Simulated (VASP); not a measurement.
# LiNd: structure and properties in VASP

Wanted: the relaxed cell of LiNd and its properties. The steps: relaxing cell and atoms (SCAN + D3(BJ)), second relaxation, single point with fields (SCAN + D3(BJ)), bands along the symmetry lines (SCAN + D3(BJ)), total and projected DOS (SCAN + D3(BJ)) and optical spectrum (SCAN + D3(BJ)). The cell is invented: it takes the structure of COD entry 1523864, NdTl (space group 221 there), with some of its atoms replaced by other elements, volume scaled by an estimate. It may not be a known or stable phase. Left out of this account: 7 further runs (self-consistent run: a volume scan without its fit; self-consistent run: a spoilt try).

Main program and level: VASP 6.6.1; SCAN with D3(BJ), spin-polarised from a ferromagnetic start (one magnetic atom a cell); plane waves and PAW (Nd, Li_sv), in the first sound run; inputs show where later runs differ.

## (1) The structure

Before any relaxation, the start is as follows. It takes space group Pm-3m (No. 221, cubic). Conventional cell: a = 3.650 Å, b = 3.650 Å, c = 3.650 Å, α = 90.00°, β = 90.00°, γ = 90.00°. Nearest to Nd lie 8 Li at 3.16 Å. Nearest to Li lie 8 Nd at 3.16 Å. It derives from NdTl. it takes the structure of COD entry 1523864, NdTl (space group 221 there), with some of its atoms replaced by other elements, volume scaled by an estimate. Farther neighbours are not listed.

## (2) Relaxing cell and atoms (SCAN + D3(BJ))

The start need not lie at this functional's minimum. ISIF = 3 frees volume, shape and positions, and EDIFFG sets the threshold on forces and stress at which the search stops. SCAN adds the kinetic-energy density; it is numerically more delicate than r2SCAN. A dispersion term adds the long-range attraction that semilocal functionals lack. D3 with Becke-Johnson damping keeps a finite attraction at short range.

File INCAR:

```
SYSTEM = LiNd
PREC = Accurate
ENCUT = 650
EDIFF = 1E-06
NELM = 100
ISMEAR = 0
SIGMA = 0.05
LREAL = .FALSE.
ALGO = Normal
METAGGA = SCAN
IVDW = 12
LASPH = .TRUE.
NBANDS = 15
ISPIN = 2
MAGMOM = 3 0
LMAXMIX = 6
LORBIT = 11
LWAVE = .FALSE.
LCHARG = .FALSE.
IBRION = 2
NSW = 60
ISIF = 3
EDIFFG = -0.01
```

File POSCAR:

```
LiNd
1.0
    3.6504500000      0.0000000000      0.0000000000
    0.0000000000      3.6504500000      0.0000000000
    0.0000000000      0.0000000000      3.6504500000
Nd Li
1 1
Direct
    0.0000000000      0.0000000000      0.0000000000
    0.5000000000      0.5000000000      0.5000000000
```

File KPOINTS:

```
Automatic mesh
0
Gamma
6 6 6
0 0 0
```

Potentials, in the order of the species: Nd and Li_sv (PBE family, release 64).

Command:

```sh
$ mpirun -np 1 vasp_std
```

The program printed:

```text
[banner, memory and clock lines left out]
running    1 mpi-ranks, on    1 nodes
 distrk:  each k-point on    1 cores,    1 groups
 distr:  one band on    1 cores,    1 groups

 POSCAR found type information on POSCAR NdLi
 POSCAR found :  2 types and       2 ions
|                                                                             |
|               ----> ADVICE to this user running VASP <----                  |
|                                                                             |
|     You enforced a specific xc type in the INCAR file but a different       |
|     [... a line on the potential file left out ...]
|     I HOPE YOU KNOW WHAT YOU ARE DOING!                                     |
|                                                                             |

 LDA part: xc-table for (None), standard interpolation
 POSCAR, INCAR and KPOINTS ok, starting setup
 FFT: planning ... GRIDC
 FFT: planning ... GRID_SOFT
 FFT: planning ... GRID
 WAVECAR not read
 entering main loop
       N       E                     dE             d eps       ncg     rms          rms(c)
DAV:   1     0.102775230580E+03    0.10278E+03   -0.81206E+03  1240   0.316E+03
DAV:   2    -0.361621323501E+02   -0.13894E+03   -0.13181E+03  1931   0.380E+02
DAV:   3    -0.544530073637E+02   -0.18291E+02   -0.17811E+02  2163   0.177E+02
DAV:   4    -0.563960304070E+02   -0.19430E+01   -0.19194E+01  2088   0.332E+01
DAV:   5    -0.568224211194E+02   -0.42639E+00   -0.42560E+00  1784   0.128E+01    0.595E+01
DAV:   6    -0.903553597763E+02   -0.33533E+02   -0.35600E+02  1959   0.193E+02    0.134E+02
DAV:   7    -0.621627326199E+02    0.28193E+02   -0.15525E+01  1589   0.797E+01    0.709E+01
DAV:   8    -0.521737807808E+02    0.99890E+01   -0.14566E+01  1973   0.578E+01    0.527E+01
DAV:   9    -0.471214200059E+02    0.50524E+01   -0.16968E+01  2264   0.456E+01    0.310E+01
DAV:  10    -0.484785528129E+02   -0.13571E+01   -0.66067E+00  2171   0.354E+01    0.420E+01
DAV:  11    -0.479239287937E+02    0.55462E+00   -0.33030E+00  2193   0.230E+01    0.163E+01
DAV:  12    -0.486472190656E+02   -0.72329E+00   -0.16978E+00  1980   0.197E+01    0.106E+01
DAV:  13    -0.490775237024E+02   -0.43030E+00   -0.13433E-01  2236   0.829E+00    0.100E+01
DAV:  14    -0.492384425665E+02   -0.16092E+00   -0.89985E-02  2224   0.616E+00    0.845E+00
DAV:  15    -0.494136268010E+02   -0.17518E+00   -0.15787E-01  2061   0.951E+00    0.854E+00
DAV:  16    -0.494053008234E+02    0.83260E-02   -0.17749E-01  2107   0.126E+01    0.494E+00
DAV:  17    -0.494399095028E+02   -0.34609E-01   -0.64388E-02  1933   0.522E+00    0.500E+00
DAV:  18    -0.494349673670E+02    0.49421E-02   -0.11391E-02  2052   0.112E+00    0.424E+00
DAV:  19    -0.494203955755E+02    0.14572E-01   -0.11531E-01  2003   0.397E+00    0.188E+00
DAV:  20    -0.494234505564E+02   -0.30550E-02   -0.81447E-02  2090   0.305E+00    0.121E+00
DAV:  21    -0.494220462301E+02    0.14043E-02   -0.52521E-03  1676   0.974E-01    0.108E+00
DAV:  22    -0.494277882296E+02   -0.57420E-02   -0.79410E-03  2123   0.827E-01    0.650E-01
DAV:  23    -0.494315406856E+02   -0.37525E-02   -0.21361E-02  1941   0.117E+00    0.127E+00
DAV:  24    -0.494344944927E+02   -0.29538E-02   -0.58869E-03  1703   0.961E-01    0.118E+00
DAV:  25    -0.494428390942E+02   -0.83446E-02   -0.18050E-02  1783   0.251E+00    0.930E-01
DAV:  26    -0.494424037803E+02    0.43531E-03   -0.82475E-03  2157   0.876E-01    0.573E-01
DAV:  27    -0.494425649731E+02   -0.16119E-03   -0.12883E-03  1366   0.323E-01    0.554E-01
DAV:  28    -0.494424969104E+02    0.68063E-04   -0.46298E-04  2073   0.285E-01    0.495E-01
DAV:  29    -0.494425093525E+02   -0.12442E-04   -0.41542E-03  2049   0.805E-01    0.319E-01
DAV:  30    -0.494427351589E+02   -0.22581E-03   -0.14936E-03  1789   0.361E-01    0.478E-01
[...]
DAV:  50    -0.494430517400E+02   -0.11571E-04   -0.25578E-05  1587   0.392E-02    0.526E-02
DAV:  51    -0.494430664312E+02   -0.14691E-04   -0.60343E-05  1646   0.698E-02    0.462E-02
DAV:  52    -0.494430742089E+02   -0.77778E-05   -0.31650E-05  1642   0.445E-02    0.342E-02
DAV:  53    -0.494430884252E+02   -0.14216E-04   -0.71497E-05  1666   0.756E-02    0.210E-02
DAV:  54    -0.494430991047E+02   -0.10679E-04   -0.55978E-05  1682   0.574E-02    0.133E-02
DAV:  55    -0.494431081194E+02   -0.90148E-05   -0.44186E-05  1592   0.473E-02    0.980E-03
DAV:  56    -0.494431173389E+02   -0.92195E-05   -0.25441E-05  1161   0.370E-02    0.117E-02
DAV:  57    -0.494431223161E+02   -0.49771E-05   -0.18492E-05  1196   0.306E-02    0.217E-02
DAV:  58    -0.494431256282E+02   -0.33121E-05   -0.80098E-06   920   0.218E-02    0.250E-02
DAV:  59    -0.494431270573E+02   -0.14292E-05   -0.67592E-06  1033   0.234E-02    0.290E-02
DAV:  60    -0.494431295204E+02   -0.24630E-05   -0.38115E-06   926   0.209E-02    0.311E-02
DAV:  61    -0.494431295551E+02   -0.34778E-07   -0.18242E-06   924   0.159E-02
   1 F= -.49605263E+02 E0= -.49604089E+02  d E =-.496053E+02  mag=     4.2780
 curvature:   0.00 expect dE= 0.000E+00 dE for cont linesearch  0.000E+00
 trial: gam= 0.00000 g(F)=  0.000E+00 g(S)=  0.119E+00 ort = 0.000E+00 (trialstep = 0.100E+01)
 search vector abs. value=  0.119E+00
 bond charge predicted
       N       E                     dE             d eps       ncg     rms          rms(c)
DAV:   1    -0.621241804047E+02   -0.12681E+02   -0.11243E+02  1606   0.170E+02    0.534E+01
DAV:   2    -0.962943196347E+02   -0.34170E+02   -0.79182E+02  2378   0.281E+02    0.174E+02
DAV:   3    -0.696549214111E+02    0.26639E+02   -0.23719E+01  2120   0.520E+01    0.527E+01
DAV:   4    -0.487746813035E+02    0.20880E+02   -0.22141E+01  2121   0.429E+01    0.297E+01
DAV:   5    -0.526861446702E+02   -0.39115E+01   -0.48667E+00  2223   0.349E+01    0.474E+01
DAV:   6    -0.492426914266E+02    0.34435E+01   -0.27908E+01  2166   0.513E+01    0.296E+01
DAV:   7    -0.487096358410E+02    0.53306E+00   -0.31563E+00  2104   0.198E+01    0.216E+01
DAV:   8    -0.486602716636E+02    0.49364E-01   -0.15805E+00  2116   0.117E+01    0.199E+01
DAV:   9    -0.489833681473E+02   -0.32310E+00   -0.97869E-01  1974   0.750E+00    0.171E+01
DAV:  10    -0.493942929828E+02   -0.41092E+00   -0.73271E-01  2089   0.138E+01    0.104E+01
DAV:  11    -0.495262044055E+02   -0.13191E+00   -0.53920E-01  1987   0.705E+00    0.591E+00
DAV:  12    -0.495532268011E+02   -0.27022E-01   -0.11245E-01  1771   0.338E+00    0.530E+00
DAV:  13    -0.495027524329E+02    0.50474E-01   -0.50763E-02  2093   0.265E+00    0.644E+00
DAV:  14    -0.495154216606E+02   -0.12669E-01   -0.28977E-02  2115   0.363E+00    0.592E+00
DAV:  15    -0.495310573039E+02   -0.15636E-01   -0.33324E-02  2003   0.479E+00    0.198E+00
DAV:  16    -0.495297625159E+02    0.12948E-02   -0.18966E-02  2030   0.151E+00    0.114E+00
DAV:  17    -0.495306300992E+02   -0.86758E-03   -0.22781E-03  1952   0.566E-01    0.930E-01
DAV:  18    -0.495325448175E+02   -0.19147E-02   -0.22656E-03  2001   0.654E-01    0.912E-01
DAV:  19    -0.495330406511E+02   -0.49583E-03   -0.23622E-03  1650   0.524E-01    0.639E-01
DAV:  20    -0.495324029123E+02    0.63774E-03   -0.25855E-03  1979   0.542E-01    0.429E-01
DAV:  21    -0.495324062712E+02   -0.33589E-05   -0.36830E-04  1634   0.180E-01    0.381E-01
DAV:  22    -0.495326633344E+02   -0.25706E-03   -0.11642E-03  1658   0.331E-01    0.263E-01
DAV:  23    -0.495329732587E+02   -0.30992E-03   -0.33221E-03  1829   0.516E-01    0.134E-01
DAV:  24    -0.495330498029E+02   -0.76544E-04   -0.61780E-04  1838   0.200E-01    0.194E-01
DAV:  25    -0.495330697924E+02   -0.19990E-04   -0.10985E-04  1700   0.936E-02    0.196E-01
DAV:  26    -0.495330919398E+02   -0.22147E-04   -0.45066E-05  1642   0.509E-02    0.192E-01
DAV:  27    -0.495331008599E+02   -0.89201E-05   -0.19047E-05  1549   0.375E-02    0.182E-01
DAV:  28    -0.495331639015E+02   -0.63042E-04   -0.21151E-04  1807   0.162E-01    0.383E-02
DAV:  29    -0.495331887536E+02   -0.24852E-04   -0.16292E-04  1660   0.115E-01    0.598E-02
DAV:  30    -0.495331907079E+02   -0.19543E-05   -0.44332E-05  1724   0.519E-02    0.982E-03
DAV:  31    -0.495332013170E+02   -0.10609E-04   -0.42334E-05  1540   0.605E-02    0.230E-02
DAV:  32    -0.495332047064E+02   -0.33895E-05   -0.16610E-05  1872   0.389E-02    0.121E-02
DAV:  33    -0.495332049856E+02   -0.27916E-06   -0.50010E-06  1440   0.240E-02
   2 F= -.49680816E+02 E0= -.49677863E+02  d E =-.755526E-01  mag=     4.4108
[...]
3 F= -.49696405E+02 E0= -.49693211E+02  d E =-.911418E-01  mag=     4.3922
 curvature:  -0.84 expect dE=-0.355E-04 dE for cont linesearch -0.355E-04
 ZBRENT: extrapolating
 opt :   1.7041  next Energy=   -49.696442 (dE=-0.912E-01)
 bond charge predicted
       N       E                     dE             d eps       ncg     rms          rms(c)
DAV:   1    -0.495678034394E+02   -0.10208E-01   -0.10203E-01  1653   0.482E+00    0.151E+00
DAV:   2    -0.496001775523E+02   -0.32374E-01   -0.55514E-01  1994   0.977E+00    0.334E+00
DAV:   3    -0.495763428068E+02    0.23835E-01   -0.15263E-01  1974   0.608E+00    0.145E+00
DAV:   4    -0.495576202287E+02    0.18723E-01   -0.64035E-02  1895   0.278E+00    0.241E-01
DAV:   5    -0.495580583844E+02   -0.43816E-03   -0.12989E-02  1833   0.129E+00    0.266E-01
DAV:   6    -0.495582119171E+02   -0.15353E-03   -0.38273E-03  1342   0.519E-01    0.182E-01
DAV:   7    -0.495580619407E+02    0.14998E-03   -0.17602E-03  1567   0.347E-01    0.156E-01
DAV:   8    -0.495580405913E+02    0.21349E-04   -0.11528E-03  1584   0.296E-01    0.899E-02
DAV:   9    -0.495580400000E+02    0.59136E-06   -0.49292E-04  1456   0.170E-01    0.966E-02
DAV:  10    -0.495580352812E+02    0.47188E-05   -0.15441E-04  1911   0.150E-01    0.946E-02
DAV:  11    -0.495580610283E+02   -0.25747E-04   -0.94524E-05  1706   0.983E-02    0.647E-02
DAV:  12    -0.495580569050E+02    0.41233E-05   -0.29464E-05  1844   0.618E-02    0.571E-02
DAV:  13    -0.495580617964E+02   -0.48915E-05   -0.11243E-05  1474   0.336E-02    0.464E-02
DAV:  14    -0.495580566067E+02    0.51897E-05   -0.43243E-06  1391   0.213E-02    0.453E-02
DAV:  15    -0.495580543457E+02    0.22610E-05   -0.16646E-06  1105   0.173E-02    0.420E-02
DAV:  16    -0.495580532318E+02    0.11139E-05   -0.40093E-07   796   0.129E-02    0.402E-02
DAV:  17    -0.495580521589E+02    0.10730E-05   -0.25204E-07   670   0.108E-02    0.391E-02
DAV:  18    -0.495580502156E+02    0.19433E-05   -0.89640E-07   790   0.151E-02    0.350E-02
DAV:  19    -0.495580464365E+02    0.37791E-05   -0.43896E-06  1639   0.220E-02    0.285E-02
DAV:  20    -0.495580445715E+02    0.18650E-05   -0.94226E-07   982   0.117E-02    0.202E-02
DAV:  21    -0.495580437904E+02    0.78111E-06   -0.57473E-07   684   0.137E-02
   4 F= -.49696434E+02 E0= -.49693208E+02  d E =-.911705E-01  mag=     4.3915
 curvature:  -0.88 expect dE=-0.136E-04 dE for cont linesearch -0.136E-04
 trial: gam= 0.00000 g(F)=  0.116E-69 g(S)=  0.155E-04 ort =-0.136E-02 (trialstep = 0.114E+01)
 search vector abs. value=  0.155E-04
 reached required accuracy - stopping structural energy minimisation
```

It took 10 min on 1 MPI rank of Intel Xeon 6975P-C (Granite Rapids), shared host; peak memory 0.25 GiB.

Lines that name or quote the potential files are left out of all logs, and their timing lines are given in words.

Parts of OUTCAR (step 2):

```text
ion  position               nearest neighbor table
   1  0.000  0.000  0.000-
   2  0.500  0.500  0.500-

  LATTYP: Found a simple cubic cell.
 ALAT       =     3.6504500000

 Subroutine GETGRP returns: Found 48 space group operations
 (whereof 48 operations were pure point group operations)

The static configuration has the point symmetry O_h .

 Found     20 irreducible k-points:

   k-points           NKPTS =     20   k-points in BZ     NKDIM =     20   number of bands    NBANDS=     15

   dimension x,y,z NGX =    30 NGY =   30 NGZ =   30
   dimension x,y,z NGXF=    60 NGYF=   60 NGZF=   60

   ENCUT  =  650.0 eV  47.77 Ry    6.91 a.u.   7.59  7.59  7.59*2*pi/ulx,y,z

   NELECT =      17.0000    total number of electrons

 k-points in reciprocal lattice and weights: Automatic mesh
   0.00000000  0.00000000  0.00000000       0.005
   0.16666667  0.00000000  0.00000000       0.028
   0.33333333  0.00000000  0.00000000       0.028
   0.50000000  0.00000000  0.00000000       0.014
   0.16666667  0.16666667  0.00000000       0.056
   0.33333333  0.16666667  0.00000000       0.111
   0.50000000  0.16666667  0.00000000       0.056
   0.33333333  0.33333333  0.00000000       0.056
   0.50000000  0.33333333  0.00000000       0.056
[...]
0.50000000  0.50000000  0.33333333       0.028
   0.50000000  0.50000000  0.50000000       0.005

 Edisp (eV)   -0.13881

 average (electrostatic) potential at core
       1 -65.3430       2 -66.4623

 E-fermi :   3.0852

 spin component 1
 k-point     1 :       0.0000    0.0000    0.0000
  band No.  band energies     occupation
    ...
      7       0.5668      1.00000
      8       0.5820      1.00000
      9       0.5820      1.00000
     10       2.2254      1.00000
     11       2.2378      1.00000
     12       3.2194      0.00007
     13       3.2571      0.00000
     14       3.2571      0.00000
     15       4.4714      0.00000

 k-point     2 :       0.1667    0.0000    0.0000
  band No.  band energies     occupation
    ...
      7       0.5661      1.00000
      8       0.5772      1.00000
      9       0.5924      1.00000
     10       2.3571      1.00000
     11       2.4529      1.00000
     12       3.2150      0.00012
     13       3.2354      0.00001
     14       3.2729      0.00000
     15       4.4597      0.00000

 k-point     3 :       0.3333    0.0000    0.0000
  band No.  band energies     occupation
    ...
      7       0.5384      1.00000
      8       0.6000      1.00000
      9       0.6154      1.00000
     10       2.6349      1.00000
     11       2.7047      1.00000
     12       3.1204      0.15959
     13       3.2847      0.00000
     14       3.3221      0.00000
     15       4.4372      0.00000

 k-point     4 :       0.5000    0.0000    0.0000
  band No.  band energies     occupation
    ...
      7       0.5262      1.00000
      8       0.6127      1.00000
      9       0.6281      1.00000
     10       2.5342      1.00000
     11       2.7874      1.00000
     12       3.1631      0.01373
     13       3.3282      0.00000
     14       3.3663      0.00000
     15       4.4265      0.00000

 k-point     5 :       0.1667    0.1667    0.0000
  band No.  band energies     occupation
    ...
      7       0.5696      1.00000
      8       0.5833      1.00000
      9       0.5879      1.00000
     10       2.5125      1.00000
     11       2.6379      1.00000
     12       3.1837      0.00266
     13       3.2516      0.00000
     14       3.2807      0.00000
     15       4.4394      0.00000

 k-point     6 :       0.3333    0.1667    0.0000
  band No.  band energies     occupation
    ...
      7       0.5471      1.00000
      8       0.6111      1.00000
      9       0.6114      1.00000
     10       2.5942      1.00000
     11       2.8816      1.00000
     12       3.1198      0.16371
     13       3.2992      0.00000
     14       3.3732      0.00000
     15       4.3935      0.00000

 Edisp (eV)   -0.13839

  Total      -0.01462    -0.01462    -0.01462    -0.00000    -0.00000     0.00000
  in kB      -0.41280    -0.41280    -0.41280    -0.00000    -0.00000     0.00000
  external pressure =       -0.41 kB  Pullay stress =        0.00 kB

  energy-cutoff  :      650.00
  volume of cell :       56.75
      direct lattice vectors                 reciprocal lattice vectors
     3.842851804 -0.000000000  0.000000000     0.260223410  0.000000000  0.000000000
     0.000000000  3.842851804 -0.000000000     0.000000000  0.260223410  0.000000000
    -0.000000000 -0.000000000  3.842851804    -0.000000000  0.000000000  0.260223410

 POSITION                                       TOTAL-FORCE (eV/Angst)
 -----------------------------------------------------------------------------------
      0.00000      0.00000      0.00000        -0.000000     -0.000000      0.000000
      1.92143      1.92143      1.92143         0.000000      0.000000      0.000000
 -----------------------------------------------------------------------------------
    total drift:                                0.000000      0.000000      0.000000

  FREE ENERGIE OF THE ION-ELECTRON SYSTEM (eV)
  ---------------------------------------------------
  free  energy   TOTEN  =       -49.6964335882 eV

  energy  without entropy=      -49.6899818733  energy(sigma->0) =      -49.69320773

 reached required accuracy - stopping structural energy minimisation

 total charge
# of ion       s       p       d       f       tot
--------------------------------------------------
    1        2.014   5.240   0.579   3.108  10.941
    2        2.046   0.018   0.000   0.000   2.064
--------------------------------------------------
tot          4.060   5.258   0.579   3.108  13.005

 magnetization (x)
# of ion       s       p       d       f       tot
--------------------------------------------------
    1        0.004  -0.277   0.342   3.095   3.164
    2       -0.000   0.004   0.000   0.000   0.004
--------------------------------------------------
tot          0.004  -0.274   0.342   3.095   3.167

[... 6 further parts left out ...]
```

CONTCAR:

```
LiNd
   1.00000000000000
     3.8428518043717448   -0.0000000000000000    0.0000000000000000
     0.0000000000000000    3.8428518043717448   -0.0000000000000000
    -0.0000000000000000   -0.0000000000000000    3.8428518043717448
  Nd              Li
     1     1
Direct
     0.0000000000000000    0.0000000000000000    0.0000000000000000
     0.5000000000000000    0.5000000000000000    0.5000000000000000
```

The cell holds one magnetic atom, so no antiferromagnetic order fits into it. The k-mesh is coarse for a metal. Without U or exact exchange the f electrons of Nd come out too delocalised, which can shrink the cell and pin f bands at the Fermi level. SCAN-type functionals tend to overstate the moments of itinerant magnets. The PAW data sets were made with PBE, which is usual practice but a small mismatch for other functionals. After so large a change of volume the plane waves of the start cell no longer fit, so the final stress carries a basis-set error. Dispersion corrections of this kind ignore metallic screening and tend to overbind metals. The run keeps the 48 symmetry operations of its start, so it cannot find a distortion of lower symmetry.

(Continued in part 2 of 5.)

[Lines on the potential files, build, host, timing and source positions are cut from VASP's logs without a mark.]

[Logs are printed without paths, hosts, clocks, repeated set-up lines and the standing remarks that a program may print on its own settings, such as how far it seeks lower states.]

[Hosts, paths, dates, database ids (printed as entryN), source tags and the programs' standing remarks are cut or masked in the printed files.]

[A measured line is paired with the nearest computed mode of its activity, which favours agreement.]

[In band tables of VASP the shares of atoms and orbitals are scaled to a sum of 1 inside the atoms' spheres.]
